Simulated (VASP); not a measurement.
# La2Au (P6/mmm) in VASP: single point with PBE

Aim: the single point of La2Au with PBE.

All numbers are computed with VASP 6.6.1; they aren't measurements. Logs are shortened: lines on timing, memory, paths and dates and some standing lists are left out, and cuts for length are marked.

## Step 1: The cell of the first run

It takes space group P6/mmm (No. 191, hexagonal). The conventional cell has a = 3.466 Å, b = 3.466 Å, c = 9.172 Å, α = 90.00°, β = 90.00°, γ = 120.00°. Around La (site symmetry 6mm) lie 1 Au at 2.91 Å. Au (site symmetry 6/mmm) has 2 La at 2.91 Å as nearest neighbours.

The cell was built by a generator and needn't be a form met in nature.

## Step 2: Single point, PBE (random cell by space group and Wyckoff sites (P6/mmm, No. 191))

File INCAR:

```
ALGO     = Fast           # electronic algorithm
EDIFF    = 1E-6           # SCF threshold, eV
ENCUT    = 520            # plane-wave cutoff, eV
GGA      = PE             # functional
ISIF     = 2              # what is computed and relaxed
ISMEAR   = 0              # smearing method
LASPH    = True           # aspherical terms in the spheres
LCHARG   = True           # write CHGCAR
LELF     = True           # ELF
LREAL    = False          # projectors in reciprocal space
LVHAR    = True         
LWAVE    = False          # write WAVECAR
NBANDS   = 24             # bands
NELM     = 100            # most SCF steps
PREC     = Accurate       # precision mode
SIGMA    = 0.1            # smearing width, eV
```

File KPOINTS:

```
k-points
0
Gamma
  15 15 6
```

File POSCAR:

```
La2Au
1.0
    3.4662452278      0.0000000000      0.0000000000
   -1.7331226139      3.0018564230      0.0000000000
    0.0000000000      0.0000000000      9.1721366880
La Au
2 1
Direct
    0.0000000000      0.0000000000      0.1831095023
    0.0000000000      0.0000000000      0.8168904977
    0.0000000000      0.0000000000      0.5000000000
```

Potentials or basis: VASP PAW PBE potentials, release 64 (La, Au).

Started as:

```console
$ cat potpaw_PBE.64/La/POTCAR potpaw_PBE.64/Au/POTCAR > POTCAR
$ mpirun -np 1 vasp_std > vasp.out
```

OUTCAR:

```text
EDIFF = 1E-6
   ENCUT = 520
   GGA = PE
   ISIF = 2
   ISMEAR = 0
   LASPH = True
   LREAL = False
   NELM = 100
   PREC = Accurate

 ion  position               nearest neighbor table
   1  0.000  0.000  0.183-   3 2.91   2 3.36
   2  0.000  0.000  0.817-   3 2.91   1 3.36
   3  0.000  0.000  0.500-   1 2.91   2 2.91

  LATTYP: Found a hexagonal cell.
 ALAT       =     3.4662452278
 C/A-ratio  =     2.6461303472

  Lattice vectors:

 A1 = (   3.4662452278,   0.0000000000,   0.0000000000)
 A2 = (  -1.7331226139,   3.0018564230,   0.0000000000)
 A3 = (   0.0000000000,   0.0000000000,   9.1721366880)

Analysis of symmetry for initial positions (statically):
=====================================================================
 Subroutine PRICEL returns:
 Original cell was already a primitive cell.

 Routine SETGRP: Setting up the symmetry group for a
 hexagonal supercell.

 Subroutine GETGRP returns: Found 24 space group operations
 (whereof 24 operations were pure point group operations)
 out of a pool of 24 trial point group operations.

The static configuration has the point symmetry D_6h.

Analysis of symmetry for dynamics (positions and initial velocities):
=====================================================================
 Subroutine PRICEL returns:
 Original cell was already a primitive cell.

 Routine SETGRP: Setting up the symmetry group for a
 hexagonal supercell.

 Subroutine GETGRP returns: Found 24 space group operations
 (whereof 24 operations were pure point group operations)
 out of a pool of 24 trial point group operations.

The dynamic configuration has the point symmetry D_6h.

 Subroutine INISYM returns: Found 24 space group operations
 (whereof 24 operations are pure point group operations),
 and found     1 'primitive' translations

----------------------------------------------------------------------------------------

                                     Primitive cell

  volume of cell :      95.4376

  direct lattice vectors                    reciprocal lattice vectors
     3.466245228  0.000000000  0.000000000     0.288496611  0.166563596  0.000000000
    -1.733122614  3.001856423  0.000000000     0.000000000  0.333127192  0.000000000
     0.000000000  0.000000000  9.172136688     0.000000000  0.000000000  0.109025850

  length of vectors
     3.466245228  3.466245228  9.172136688     0.333127192  0.333127192  0.109025850

  position of ions in fractional coordinates (direct lattice)
     0.000000000  0.000000000  0.183109502
     0.000000000  0.000000000  0.816890498
     0.000000000  0.000000000  0.500000000

  ion indices of the primitive-cell ions
   primitive index   ion index
                 1           1
                 2           2
                 3           3

----------------------------------------------------------------------------------------

 KPOINTS: k-points

Automatic generation of k-mesh.
 Grid dimensions read from file:
 generate k-points for:   15   15    6

 Generating k-lattice:

  Cartesian coordinates                     Fractional coordinates (reciprocal lattice)
     0.019233107  0.011104240  0.000000000     0.066666667  0.000000000  0.000000000
     0.000000000  0.022208479  0.000000000     0.000000000  0.066666667  0.000000000
     0.000000000  0.000000000  0.018170975     0.000000000  0.000000000  0.166666667

  Length of vectors
     0.022208479  0.022208479  0.018170975

  Shift w.r.t. Gamma in fractional coordinates (k-lattice)
     0.000000000  0.000000000  0.000000000

 Subroutine IBZKPT returns following result:
 ===========================================

 Found    108 irreducible k-points:

 Following reciprocal coordinates:
            Coordinates               Weight
  0.000000  0.000000  0.000000      1.000000
  0.066667 -0.000000  0.000000      6.000000
  0.133333 -0.000000  0.000000      6.000000
  0.200000  0.000000  0.000000      6.000000
  0.266667 -0.000000  0.000000      6.000000
  0.333333 -0.000000  0.000000      6.000000
[... 16 lines left out ...]
  0.333333  0.200000  0.000000     12.000000
  0.400000  0.200000  0.000000      6.000000
 [... further k-points ...]
   k-points           NKPTS =    108   k-points in BZ     NKDIM =    108   number of bands    NBANDS=     24
   number of dos      NEDOS =    301   number of ions     NIONS =      3
   total plane-waves  NPLWV =  54880
   dimension x,y,z NGX =    28 NGY =   28 NGZ =   70
   dimension x,y,z NGXF=    56 NGYF=   56 NGZF=  140
   ions per type =               2   1
   NGX,Y,Z   is equivalent  to a cutoff of  13.43, 13.43, 12.69 a.u.
   NGXF,Y,Z  is equivalent  to a cutoff of  26.86, 26.86, 25.38 a.u.
 SYSTEM =  unknown system
   PREC   = accura    normal or accurate (medium, high low for compatibility)
   ISTART =      0    job   : 0-new  1-cont  2-samecut
   ICHARG =      2    charge: 1-file 2-atom 10-const
   ISPIN  =      1    spin polarized calculation?
   LNONCOLLINEAR =      F non collinear calculations
   LSORBIT =      F    spin-orbit coupling
   LASPH  =      T    aspherical Exc in radial PAW
   ENCUT  =  520.0 eV  38.22 Ry    6.18 a.u.   6.44  6.44 17.05*2*pi/ulx,y,z
   NELM   =    100;   NELMIN=  2; NELMDL= -5     # of ELM steps
   EDIFF  = 0.1E-05   stopping-criterion for ELM
   LREAL  =      F    real-space projection
   EDIFFG = 0.1E-04   stopping-criterion for IOM
   NSW    =      0    number of steps for IOM
   IBRION =     -1    ionic relax: 0-MD 1-quasi-New 2-CG
   NFREE  =      0    steps in history (QN), initial steepest desc. (CG)
   ISIF   =      2    stress and relaxation
   ISYM   =      2    0-nonsym 1-usesym 2-fastsym
   POTIM  = 0.5000    time-step for ionic-motion
   TEBEG  =    0.0;   TEEND  =   0.0 temperature during run
   PSTRESS=    0.0 pullay stress
   NELECT =      33.0000    total number of electrons
   NUPDOWN=      -1.0000    fix difference up-down
   EMIN   =  10.00;   EMAX   =-10.00  energy-range for DOS
   EFERMI =   0.00;   METHOD = LEGACY
   ISMEAR =     0;   SIGMA  =   0.10  broadening in eV -4-tet -1-fermi 0-gaus
   EFERMI_NEDOS =   21; number of points for ismear=-14 and -15
   IALGO  =     68    algorithm
   IMIX   =      4    mixing-type and parameters
     AMIX     =   0.40;   BMIX     =  1.00
     AMIX_MAG =   1.60;   BMIX_MAG =  1.00
  volume/ion in A,a.u.               =      31.81       214.68
  Fermi-wavevector in a.u.,A,eV,Ry     =   1.149052  2.171393 17.964042  1.320320
  Thomas-Fermi vector in A             =   2.285723
   LORBIT       =      0    0 simple, 1 ext, 2 COOP (PROOUT), +10 PAW based schemes
   GGA     = PE    functional components
   LHFCALC =     F    Hartree Fock is set to
   AEXX    =    0.0000 exact exchange contribution
   IVDW    =     0    specifies the selected vdW correction
   LEPSILON=     F    determine dielectric tensor
   LRPA    =     F    only Hartree local field effects (RPA)
 non-spin polarized calculation
 RMM-DIIS sequential band-by-band and
 Gauss-broadening in eV      SIGMA  =   0.10
  energy-cutoff  :      520.00
  volume of cell :       95.44
 maximum number of plane-waves:      2605
 NGX is ok and might be reduce to    28
   NGX = 13   NGY = 13   NGZ = 35

 number of electron      32.9999999 magnetization

 Free energy of the ion-electron system (eV)
  ---------------------------------------------------
  ext. energy  EPLUGINS =         0.00000000
  ---------------------------------------------------
  free energy    TOTEN  =       -12.37180458 eV

  energy without entropy =      -12.36185795  energy(sigma->0) =      -12.36683127

 E-fermi :   7.3979     XC(G=0):  -9.8835

 val. band max:        7.3836618837   @ k =   0.2000   0.2000   0.0000
 cond. band min:       7.4198878090   @ k =   0.3333   0.3333   0.5000
 fundamental gap:      0.0362259253
 Fermi energy:         7.3979314926

 k-point     1 :       0.0000    0.0000    0.0000
  band No.  band energies     occupation
      1     -25.5134      2.00000
      2     -25.4035      2.00000
      3      -9.8881      2.00000
      4      -8.9444      2.00000
      5      -8.1565      2.00000
      6      -8.1565      2.00000
[... 16 lines left out ...]
     23       9.3637      0.00000
     24       9.5689      0.00000

 k-point     2 :       0.0667   -0.0000    0.0000
  band No.  band energies     occupation
      1     -25.5007      2.00000
      2     -25.3910      2.00000
      3      -9.8725      2.00000
      4      -8.9317      2.00000
      5      -8.2557      2.00000
      6      -8.1776      2.00000
[... 16 lines left out ...]
     23       9.3269      0.00000
     24       9.4659      0.00000

 k-point     3 :       0.1333   -0.0000    0.0000
  band No.  band energies     occupation
      1     -25.4648      2.00000
      2     -25.3557      2.00000
      3      -9.8279      2.00000
      4      -8.8960      2.00000
      5      -8.5265      2.00000
      6      -8.4306      2.00000
[... 16 lines left out ...]
     23       9.4134      0.00000
     24       9.5126      0.00000

 k-point     4 :       0.2000    0.0000    0.0000
  band No.  band energies     occupation
      1     -25.4111      2.00000
      2     -25.3029      2.00000
      3      -9.7612      2.00000
      4      -8.9032      2.00000
      5      -8.8506      2.00000
      6      -8.7866      2.00000
[... 16 lines left out ...]
     23       9.3737      0.00000
     24       9.4396      0.00000

 k-point     5 :       0.2667   -0.0000    0.0000
  band No.  band energies     occupation
      1     -25.3482      2.00000
      2     -25.2411      2.00000
      3      -9.6830      2.00000
      4      -9.3087      2.00000
      5      -9.1918      2.00000
      6      -8.7764      2.00000
[... 16 lines left out ...]
     23       9.3547      0.00000
     24       9.4627      0.00000

 k-point     6 :       0.3333   -0.0000    0.0000
  band No.  band energies     occupation
      1     -25.2869      2.00000
      2     -25.1808      2.00000
      3      -9.6769      2.00000
      4      -9.6040      2.00000
      5      -9.5478      2.00000
      6      -8.7155      2.00000
[... 16 lines left out ...]
     23       9.3176      0.00000
     24       9.3833      0.00000
[... 379 lines left out ...]
 k-point    21 :       0.2000    0.2000    0.0000
  band No.  band energies     occupation
      1     -25.2721      2.00000
      2     -25.1663      2.00000
      3      -9.6000      2.00000
      4      -9.5764      2.00000
      5      -9.4643      2.00000
      6      -8.7445      2.00000
[... 16 lines left out ...]
     23       9.2971      0.00000
     24       9.4459      0.00000

 k-point    22 :       0.2667    0.2000    0.0000
  band No.  band energies     occupation
      1     -25.2261      2.00000
      2     -25.1211      2.00000
      3      -9.7600      2.00000
      4      -9.6308      2.00000
      5      -9.5293      2.00000
      6      -8.9208      2.00000
[... 16 lines left out ...]
     23       9.2980      0.00000
     24       9.3513      0.00000

 k-point    23 :       0.3333    0.2000    0.0000
  band No.  band energies     occupation
      1     -25.1945      2.00000
      2     -25.0901      2.00000
      3      -9.8674      2.00000
      4      -9.7360      2.00000
      5      -9.4899      2.00000
      6      -9.0454      2.00000
[... 16 lines left out ...]
     23       9.2895      0.00000
     24       9.4212      0.00000

 k-point    24 :       0.4000    0.2000    0.0000
  band No.  band energies     occupation
      1     -25.1833      2.00000
      2     -25.0790      2.00000
      3      -9.9041      2.00000
      4      -9.7719      2.00000
      5      -9.4759      2.00000
      6      -9.0902      2.00000
[... 16 lines left out ...]
     23       9.2965      0.00000
     24       9.3914      0.00000

 [... further k-points ...]

------------------------ aborting loop because EDIFF is reached ----------------------------------------

  FORCE on cell =-STRESS in cart. coord.  units (eV):
  Direction    XX          YY          ZZ          XY          YZ          ZX
  --------------------------------------------------------------------------------------
  -------------------------------------------------------------------------------------
  Total       -0.1383622     -0.1383622      0.1558370      0.0000000      0.0000000      0.0000000
  in kB       -2.3227818     -2.3227818      2.6161427      0.0000000      0.0000000      0.0000000
  external PRESSURE =      -0.6764736 kB  Pullay stress =       0.0000000 kB

 VOLUME and BASIS-vectors are now :
 -----------------------------------------------------------------------------
  energy-cutoff  :      520.00
  volume of cell :       95.44
      direct lattice vectors                 reciprocal lattice vectors
     3.466245228  0.000000000  0.000000000     0.288496611  0.166563596  0.000000000
    -1.733122614  3.001856423  0.000000000     0.000000000  0.333127192  0.000000000
     0.000000000  0.000000000  9.172136688     0.000000000  0.000000000  0.109025850

 POSITION                                       TOTAL-FORCE (eV/Angst)
 -----------------------------------------------------------------------------------
      0.00000      0.00000      1.67951        -0.000000      0.000000     -0.037247
      0.00000      0.00000      7.49263         0.000000     -0.000000      0.037247
      0.00000      0.00000      4.58607         0.000000      0.000000      0.000000
 -----------------------------------------------------------------------------------
    total drift:                               -0.000000     -0.000000      0.000000

  FREE ENERGIE OF THE ION-ELECTRON SYSTEM (eV)
  ---------------------------------------------------
  free  energy   TOTEN  =       -12.3718045849 eV

  energy  without entropy=      -12.3618579476  energy(sigma->0) =      -12.36683127
```

Wall time 26 min (1 thread of Intel Xeon Platinum 8375C at 2.90GHz (Ice Lake), shared host); peak memory 0.46 GiB.

Results:

```yaml
Free_energy: -12.3718 eV
Pressure: -0.1 GPa
Largest_force: 0.037 eV/Å
Band_gap_on_the_k_mesh: none (metal or under the smearing width)
```

Forces on the atoms (eV/Å):
```
La   0.000  0.000 -0.037
La   0.000  0.000  0.037
Au   0.000  0.000  0.000
```

Levels at points of the mesh, in eV from the Fermi level:
| k point | band 14 | band 15 | band 16 | band 17 | band 18 | band 19 | band 20 | band 21 |
| --- | --- | --- | --- | --- | --- | --- | --- | --- |
| (0.00, 0.00, 0.00) | -3.48 | -1.91 | -1.41 | 0.83 | 1.34 | 1.43 | 1.52 | 1.86 |
| (0.00, 0.00, 0.50) | -3.48 | -2.39 | -1.10 | -0.74 | 1.27 | 1.35 | 1.42 | 1.83 |
